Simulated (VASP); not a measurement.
Ga₂AsN (ordered alloy on zincblende lattice): one PBE single-point calculation in two programs

```
CELL_PARAMETERS angstrom
1.79643 1.03717 5.98328
-1.79643 1.03717 5.98328
0.00000 -2.07434 5.98328
ATOMIC_POSITIONS crystal
N 0.00086 0.00086 0.00086
As 0.50195 0.50195 0.50195
Ga 0.63783 0.63783 0.63783
Ga 0.10936 0.10936 0.10936
```

Each program uses its own PAW datasets. VASP's cell holds 36 valence electrons and the unnamed code's 46. The unnamed code's stress includes a Pulay correction; VASP's doesn't. The unnamed code solved a whole band path, VASP its corner points and band edges.

Cutoffs: 520 eV in VASP, 420 eV in the unnamed code. k meshes: 8×8×8 and 8×8×8.

```json
{"": "gap between bands v and c", "VASP": "-0.52 eV (bands overlap: a metal)", "unnamed code": "-0.52 eV (bands overlap: a metal)"}
{"": "least direct gap", "VASP": "0.00 eV", "unnamed code": "0.00 eV"}
{"": "pressure", "VASP": "4.3 GPa", "unnamed code": "4.0 GPa"}
{"": "largest force", "VASP": "0.23 eV/Å", "unnamed code": "0.22 eV/Å"}
```

Band v is the last that the valence electrons fill when counted band by band, and c is the next. Levels in eV from the top of v, the unnamed code:

| point | v−1 | v | c | c+1 |
| --- | --- | --- | --- | --- |
| Γ | -1.85 | 0.00 | 0.00 | 3.11 |
| L | -4.22 | -2.08 | 1.23 | 2.73 |
| B1 | -3.92 | -3.09 | 1.74 | 2.28 |
| B | -3.92 | -3.09 | 1.74 | 2.28 |
| Z | -0.25 | -0.18 | -0.18 | 3.11 |
| X | -4.01 | -3.12 | 1.70 | 2.66 |
| Q | -4.01 | -3.12 | 1.70 | 2.66 |
| F | -2.49 | -1.71 | -0.02 | 1.21 |

VASP:

```json
{"point": "Γ", "v−1": "-1.85", "v": "0.00", "c": "0.00", "c+1": "3.12"}
{"point": "L", "v−1": "-4.22", "v": "-2.09", "c": "1.22", "c+1": "2.72"}
{"point": "B1", "v−1": "-3.93", "v": "-3.10", "c": "1.73", "c+1": "2.27"}
{"point": "B", "v−1": "-3.93", "v": "-3.10", "c": "1.73", "c+1": "2.27"}
{"point": "Z", "v−1": "-0.25", "v": "-0.18", "c": "-0.18", "c+1": "3.11"}
{"point": "X", "v−1": "-4.02", "v": "-3.13", "c": "1.69", "c+1": "2.66"}
{"point": "Q", "v−1": "-4.02", "v": "-3.13", "c": "1.69", "c+1": "2.66"}
{"point": "F", "v−1": "-2.49", "v": "-1.72", "c": "-0.03", "c+1": "1.21"}
```

Forces (eV/Å), VASP:

```json
{"atom": "N", "Fx": "0.000", "Fy": "0.000", "Fz": "-0.140"}
{"atom": "As", "Fx": "0.000", "Fy": "0.000", "Fz": "0.225"}
{"atom": "Ga", "Fx": "0.000", "Fy": "0.000", "Fz": "0.145"}
{"atom": "Ga", "Fx": "0.000", "Fy": "0.000", "Fz": "-0.230"}
```

unnamed code:

```
atom     Fx     Fy      Fz
   N  0.000  0.000  -0.147
  As  0.000  0.000   0.216
  Ga  0.000  0.000   0.141
  Ga  0.000  0.000  -0.210
```

The PBE single point behind this (4 atoms in its input) took 5.3 min of wall time on one MPI rank of Intel Xeon Platinum 8488C. Command: `mpirun -np 1 vasp_std`. The host was shared with other jobs, which can slow a run.
